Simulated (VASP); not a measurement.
# KLaPdO3 (P1) in VASP: single point with r2SCAN

Aim: the single point of KLaPdO3 with r2SCAN.

Everything below comes from runs of VASP 6.6.1. Logs are shortened: lines on timing, memory, paths and dates and some standing lists are left out, and cuts for length are marked.

## 1. The cell of the first run

The typed cell holds 12 atoms: a = 4.105 Å, b = 7.240 Å, c = 7.528 Å, α = 75.07°, β = 89.89°, γ = 106.52°.

## 2. Single point, r2SCAN

File POSCAR:

```
KLaPdO3
1.0
   -0.0019060000      4.1052580000     -0.0047100000
    6.9423020000     -2.0558400000      0.0253020000
    2.0511070000      0.0075120000     -7.2428260000
La Pd K O
2 2 2 6
Direct
    0.6538080000      0.3071100000      0.9164040000
    0.3422640000      0.6957730000      0.0829020000
    0.9801190000      0.0030110000      0.2311160000
    0.0037700000      0.9985500000      0.7747030000
    0.3442060000      0.7225780000      0.5525130000
    0.5952290000      0.2840120000      0.4438100000
    0.8196520000      0.6668340000      0.8673840000
    0.1621260000      0.3483320000      0.1337510000
    0.5007610000      0.9897420000      0.7973500000
    0.5235780000      0.0036910000      0.2114350000
    0.1400970000      0.2910970000      0.7114690000
    0.8479300000      0.7070200000      0.2797610000
```

File INCAR.step1:

```
SYSTEM = KLaPdO3
PREC     = Accurate       ! precision mode
ENCUT    = 520            ! plane-wave cutoff, eV
ISMEAR   = 1              ! smearing method
SIGMA    = 0.0405         ! smearing width, eV
LREAL    = .False.        ! projectors in reciprocal space
LASPH    = .True.         ! aspherical terms in the spheres
NELM     = 80             ! most SCF steps
NBANDS   = 60             ! bands
GGA      = PE             ! functional
ALGO     = Normal         ! electronic algorithm
EDIFF    = 1E-4           ! SCF threshold, eV
LWAVE    = .True.         ! write WAVECAR
LCHARG   = .False.        ! write CHGCAR
```

File INCAR.step2:

```
SYSTEM = KLaPdO3
PREC     = Accurate       ! precision mode
ENCUT    = 520            ! plane-wave cutoff, eV
EDIFF    = 1E-6           ! SCF threshold, eV
ISMEAR   = 1              ! smearing method
SIGMA    = 0.0405         ! smearing width, eV
LREAL    = .False.        ! projectors in reciprocal space
LASPH    = .True.         ! aspherical terms in the spheres
NELM     = 80             ! most SCF steps
ALGO     = Normal         ! electronic algorithm
ISIF     = 2              ! what is computed and relaxed
LWAVE    = .False.        ! write WAVECAR
LCHARG   = .False.        ! write CHGCAR
METAGGA  = R2SCAN         ! meta-GGA
LMIXTAU  = .True.       
NBANDS   = 60             ! bands
ISTART   = 1
```

File KPOINTS:

```
regular mesh
0
Gamma
  5 3 3
  0 0 0
```

Potentials or basis: VASP PAW PBE potentials, release 64 (La, Pd, K_sv, O).

The run is started by

```console
> cat potpaw_PBE.64/La/POTCAR potpaw_PBE.64/Pd/POTCAR potpaw_PBE.64/K_sv/POTCAR potpaw_PBE.64/O/POTCAR > POTCAR
> cp INCAR.step1 INCAR
> mpirun -np 1 vasp_std > vasp.out
> cp INCAR.step2 INCAR
> mpirun -np 1 vasp_std > vasp.out
```

OUTCAR:

```text
SYSTEM = KLaPdO3
   PREC = Accurate
   ENCUT = 520
   EDIFF = 1E-6
   ISMEAR = 1
   LREAL = .False.
   LASPH = .True.
   NELM = 80
   ISIF = 2
   METAGGA = R2SCAN
   ISTART = 1

 ion  position               nearest neighbor table
   1  0.654  0.307  0.916-   7 2.42  11 2.57   9 2.59  11 2.61  10 2.62   8 2.65   8 2.72   4 3.33
                             4 3.35   3 3.36   3 3.45   6 3.61
   2  0.342  0.696  0.083-   8 2.34   9 2.53  12 2.54  12 2.55  10 2.58   7 2.63   7 2.69   3 3.32
                             4 3.35   4 3.40   3 3.40   5 3.59
   3  0.980  0.003  0.231-  10 1.88  12 1.99  10 2.23   8 2.31   2 3.32   5 3.35   1 3.36   5 3.38
                             2 3.40   6 3.44   1 3.45   6 3.56
   4  0.004  0.999  0.775-  11 1.96   9 2.05   9 2.07   7 2.22   6 3.29   1 3.33   1 3.35   2 3.35
                             2 3.40   5 3.47   6 3.55   5 3.58
   5  0.344  0.723  0.553-  10 2.78   3 3.35   3 3.38   4 3.47   4 3.58   2 3.59   6 3.76
   6  0.595  0.284  0.444-  11 2.77  12 2.87   4 3.29   3 3.44   4 3.55   3 3.56   1 3.61   5 3.76

   7  0.820  0.667  0.867-   4 2.22   1 2.42   2 2.63   2 2.69
   8  0.162  0.348  0.134-   3 2.31   2 2.34   1 2.65   1 2.72
   9  0.501  0.990  0.797-   4 2.05   4 2.07   2 2.53   1 2.59
  10  0.524  0.004  0.211-   3 1.88   3 2.23   2 2.58   1 2.62   5 2.78
  11  0.140  0.291  0.711-   4 1.96   1 2.57   1 2.61   6 2.77
  12  0.848  0.707  0.280-   3 1.99   2 2.54   2 2.55   6 2.87

  LATTYP: Found a triclinic cell.
 ALAT       =     9.2748548443
 B/A-ratio  =     0.4426226839
 C/A-ratio  =     0.8116199609
 COS(alpha) =     0.0019753099
 COS(beta)  =     0.2028531778
 COS(gamma) =     0.6632375115

  Lattice vectors:

 A1 = (  -6.9384900000,  -6.1546760000,  -0.0158820000)
 A2 = (   0.0019060000,  -4.1052580000,   0.0047100000)
 A3 = (  -2.0511070000,  -0.0075120000,   7.2428260000)

Analysis of symmetry for initial positions (statically):
=====================================================================
 Subroutine PRICEL returns:
 Original cell was already a primitive cell.

 Routine SETGRP: Setting up the symmetry group for a
 triclinic supercell.

 Subroutine GETGRP returns: Found  1 space group operations
 (whereof  1 operations were pure point group operations)
 out of a pool of  2 trial point group operations.

The static configuration has the point symmetry C_1 .

Analysis of symmetry for dynamics (positions and initial velocities):
=====================================================================
 Subroutine PRICEL returns:
 Original cell was already a primitive cell.

 Routine SETGRP: Setting up the symmetry group for a
 triclinic supercell.

 Subroutine GETGRP returns: Found  1 space group operations
 (whereof  1 operations were pure point group operations)
 out of a pool of  2 trial point group operations.

The dynamic configuration has the point symmetry C_1 .

 Subroutine INISYM returns: Found  1 space group operations
 (whereof  1 operations are pure point group operations),
 and found     1 'primitive' translations

----------------------------------------------------------------------------------------

                                     Primitive cell

  volume of cell :     206.5847

  direct lattice vectors                    reciprocal lattice vectors
    -0.001906000  4.105258000 -0.004710000     0.072076504  0.243647222  0.020664158
     6.942302000 -2.055840000  0.025302000     0.143929523  0.000113588  0.040759740
     2.051107000  0.007512000 -7.242826000     0.000455930 -0.000158047 -0.137938703

  length of vectors
     4.105261144  7.240350500  7.527657326     0.254923515  0.149589695  0.137939547

  position of ions in fractional coordinates (direct lattice)
     0.653808000  0.307110000  0.916404000
     0.342264000  0.695773000  0.082902000
     0.980119000  0.003011000  0.231116000
     0.003770000  0.998550000  0.774703000
     0.344206000  0.722578000  0.552513000
     0.595229000  0.284012000  0.443810000
     0.819652000  0.666834000  0.867384000
     0.162126000  0.348332000  0.133751000
     0.500761000  0.989742000  0.797350000
     0.523578000  0.003691000  0.211435000
     0.140097000  0.291097000  0.711469000
     0.847930000  0.707020000  0.279761000

  ion indices of the primitive-cell ions
   primitive index   ion index
                 1           1
                 2           2
                 3           3
                 4           4
                 5           5
                 6           6
                 7           7
                 8           8
                 9           9
                10          10
                11          11
                12          12

----------------------------------------------------------------------------------------

 KPOINTS: regular mesh

Automatic generation of k-mesh.
 Grid dimensions read from file:
 generate k-points for:    5    3    3

 Generating k-lattice:

  Cartesian coordinates                     Fractional coordinates (reciprocal lattice)
     0.014415301  0.048729444  0.004132832     0.200000000 -0.000000000 -0.000000000
     0.047976508  0.000037863  0.013586580     0.000000000  0.333333333  0.000000000
     0.000151977 -0.000052682 -0.045979568     0.000000000 -0.000000000  0.333333333

  Length of vectors
     0.050984703  0.049863232  0.045979849

  Shift w.r.t. Gamma in fractional coordinates (k-lattice)
     0.000000000  0.000000000  0.000000000

 Subroutine IBZKPT returns following result:
 ===========================================

 Found     23 irreducible k-points:

 Following reciprocal coordinates:
            Coordinates               Weight
  0.000000  0.000000  0.000000      1.000000
  0.200000  0.000000  0.000000      2.000000
  0.400000 -0.000000  0.000000      2.000000
  0.000000  0.333333 -0.000000      2.000000
  0.200000  0.333333  0.000000      2.000000
  0.400000  0.333333 -0.000000      2.000000
[... 15 lines left out ...]
 -0.400000 -0.333333  0.333333      2.000000
 -0.200000 -0.333333  0.333333      2.000000
   k-points           NKPTS =     23   k-points in BZ     NKDIM =     23   number of bands    NBANDS=     60
   number of dos      NEDOS =    301   number of ions     NIONS =     12
   total plane-waves  NPLWV =  96768
   dimension x,y,z NGX =    32 NGY =   54 NGZ =   56
   dimension x,y,z NGXF=    64 NGYF=  108 NGZF=  112
   ions per type =               2   2   2   6
   NGX,Y,Z   is equivalent  to a cutoff of  12.96, 12.40, 12.37 a.u.
   NGXF,Y,Z  is equivalent  to a cutoff of  25.92, 24.80, 24.73 a.u.
 SYSTEM =  KLaPdO3
   PREC   = accura    normal or accurate (medium, high low for compatibility)
   ISTART =      1    job   : 0-new  1-cont  2-samecut
   ICHARG =      0    charge: 1-file 2-atom 10-const
   ISPIN  =      1    spin polarized calculation?
   LNONCOLLINEAR =      F non collinear calculations
   LSORBIT =      F    spin-orbit coupling
   LASPH  =      T    aspherical Exc in radial PAW
   ENCUT  =  520.0 eV  38.22 Ry    6.18 a.u.   7.63 13.46 14.00*2*pi/ulx,y,z
   NELM   =     80;   NELMIN=  2; NELMDL=  0     # of ELM steps
   EDIFF  = 0.1E-05   stopping-criterion for ELM
   LREAL  =      F    real-space projection
   EDIFFG = 0.1E-04   stopping-criterion for IOM
   NSW    =      0    number of steps for IOM
   IBRION =     -1    ionic relax: 0-MD 1-quasi-New 2-CG
   NFREE  =      0    steps in history (QN), initial steepest desc. (CG)
   ISIF   =      2    stress and relaxation
   ISYM   =      2    0-nonsym 1-usesym 2-fastsym
   POTIM  = 0.5000    time-step for ionic-motion
   TEBEG  =    0.0;   TEEND  =   0.0 temperature during run
   PSTRESS=    0.0 pullay stress
   NELECT =      96.0000    total number of electrons
   NUPDOWN=      -1.0000    fix difference up-down
   EMIN   =  10.00;   EMAX   =-10.00  energy-range for DOS
   EFERMI =   0.00;   METHOD = LEGACY
   ISMEAR =     1;   SIGMA  =   0.04  broadening in eV -4-tet -1-fermi 0-gaus
   EFERMI_NEDOS =   21; number of points for ismear=-14 and -15
   IALGO  =     38    algorithm
   IMIX   =      4    mixing-type and parameters
     AMIX     =   0.40;   BMIX     =  1.00
     AMIX_MAG =   1.60;   BMIX_MAG =  1.00
  volume/ion in A,a.u.               =      17.22       116.18
  Fermi-wavevector in a.u.,A,eV,Ry     =   1.268039  2.396246 21.877112  1.607922
  Thomas-Fermi vector in A             =   2.401155
   LORBIT       =      0    0 simple, 1 ext, 2 COOP (PROOUT), +10 PAW based schemes
   METAGGA = R2SCAN    functional components
   LHFCALC =     F    Hartree Fock is set to
   AEXX    =    0.0000 exact exchange contribution
   IVDW    =     0    specifies the selected vdW correction
   LEPSILON=     F    determine dielectric tensor
   LRPA    =     F    only Hartree local field effects (RPA)
 non-spin polarized calculation
 Methfessel and Paxton  Order N= 1 SIGMA  =   0.04
  energy-cutoff  :      520.00
  volume of cell :      206.58
 maximum number of plane-waves:      5587
   NGX = 15   NGY = 27   NGZ = 27

 number of electron      96.0000005 magnetization

 Free energy of the ion-electron system (eV)
  ---------------------------------------------------
  ext. energy  EPLUGINS =         0.00000000
  ---------------------------------------------------
  free energy    TOTEN  =      -178.84746016 eV

  energy without entropy =     -178.84936327  energy(sigma->0) =     -178.84809453

 E-fermi :   4.0446     XC(G=0): -10.4982

 val. band max:        4.0262357010   @ k =   0.4000  -0.0000   0.0000
 cond. band min:       4.6776021820   @ k =   0.0000   0.3333  -0.0000
 fundamental gap:      0.6513664810
 Fermi energy:         4.0445941773

 k-point     1 :       0.0000    0.0000    0.0000
  band No.  band energies     occupation
      1     -28.1531      2.00000
      2     -27.7381      2.00000
      3     -26.5405      2.00000
      4     -26.4907      2.00000
      5     -15.0202      2.00000
      6     -14.9066      2.00000
[... 52 lines left out ...]
     59       8.5885      0.00000
     60       8.6948      0.00000

 k-point     2 :       0.2000    0.0000    0.0000
  band No.  band energies     occupation
      1     -28.1398      2.00000
      2     -27.7267      2.00000
      3     -26.5368      2.00000
      4     -26.4886      2.00000
      5     -14.9260      2.00000
      6     -14.7592      2.00000
[... 1312 lines left out ...]
     59       8.5870      0.00000
     60       8.6918      0.00000

 k-point    23 :      -0.2000   -0.3333    0.3333
  band No.  band energies     occupation
      1     -28.1373      2.00000
      2     -27.7291      2.00000
      3     -26.5347      2.00000
      4     -26.4915      2.00000
      5     -14.9488      2.00000
      6     -14.7869      2.00000
[... 52 lines left out ...]
     59       8.6413      0.00000
     60       8.6605      0.00000

------------------------ aborting loop because EDIFF is reached ----------------------------------------

  FORCE on cell =-STRESS in cart. coord.  units (eV):
  Direction    XX          YY          ZZ          XY          YZ          ZX
  --------------------------------------------------------------------------------------
  -------------------------------------------------------------------------------------
  Total       -9.3261145     -7.8438264     -5.2006076      0.2473454     -0.3139665     -0.9568802
  in kB      -72.3291267    -60.8331701    -40.3335608      1.9182988     -2.4349824     -7.4211298
  external PRESSURE =     -57.8319525 kB  Pullay stress =       0.0000000 kB

 VOLUME and BASIS-vectors are now :
 -----------------------------------------------------------------------------
  energy-cutoff  :      520.00
  volume of cell :      206.58
      direct lattice vectors                 reciprocal lattice vectors
    -0.001906000  4.105258000 -0.004710000     0.072076504  0.243647222  0.020664158
     6.942302000 -2.055840000  0.025302000     0.143929523  0.000113588  0.040759740
     2.051107000  0.007512000 -7.242826000     0.000455930 -0.000158047 -0.137938703

 POSITION                                       TOTAL-FORCE (eV/Angst)
 -----------------------------------------------------------------------------------
      4.01045      2.05957     -6.63266        -0.378318     -0.017099     -0.596661
      4.99965     -0.02469     -0.58445         0.588590      0.015193      0.687948
      0.49308      4.01919     -1.67847         1.141050      2.951124      0.373082
      8.52123     -2.03156     -5.58579        -1.532704     -0.343968     -0.433629
      6.14896     -0.06830     -3.98509         0.107670      0.045040     -0.359662
      2.88086      1.86302     -3.21006        -0.147332      0.198091      0.284122
      6.40690      2.00049     -6.26930         0.101592      0.261572      0.025675
      2.69225     -0.04954     -0.96069        -1.019788     -0.070327      0.059308
      8.50558      0.02699     -5.75238         0.178386     -0.168599     -0.371618
      0.45830      2.14342     -1.53376         0.176726     -2.718104      0.681693
      3.47992     -0.01797     -5.14634         1.151723      0.072073     -0.194689
      5.48055      2.02955     -2.01236        -0.367595     -0.224996     -0.155568
 -----------------------------------------------------------------------------------
    total drift:                               -0.000543      0.002597     -0.000865

  FREE ENERGIE OF THE ION-ELECTRON SYSTEM (eV)
  ---------------------------------------------------
  free  energy   TOTEN  =      -178.8474601630 eV

  energy  without entropy=     -178.8493632742  energy(sigma->0) =     -178.84809453
```

Wall time 16 min (1 thread of Intel Xeon Platinum 8488C (Sapphire Rapids), shared host); peak memory 0.5 GiB.

What came out:

* Free energy: -178.8475 eV
* Pressure: -5.8 GPa
* Largest force: 3.186 eV/Å
* Band gap on the k mesh: 0.65 eV (least direct gap 1.08 eV)

Forces in eV/Å, atoms in the order of the input:
```
La  -0.378 -0.017 -0.597
La   0.589  0.015  0.688
Pd   1.141  2.951  0.373
Pd  -1.533 -0.344 -0.434
K    0.108  0.045 -0.360
K   -0.147  0.198  0.284
O    0.102  0.262  0.026
O   -1.020 -0.070  0.059
O    0.178 -0.169 -0.372
O    0.177 -2.718  0.682
O    1.152  0.072 -0.195
O   -0.368 -0.225 -0.156
```

Caveat: the cell stands under tension; the PAW data sets were made with another functional, which shifts forces and pressure a little; spin-orbit coupling is left out, which moves the levels of the heavy elements. A k mesh can miss the band edges.
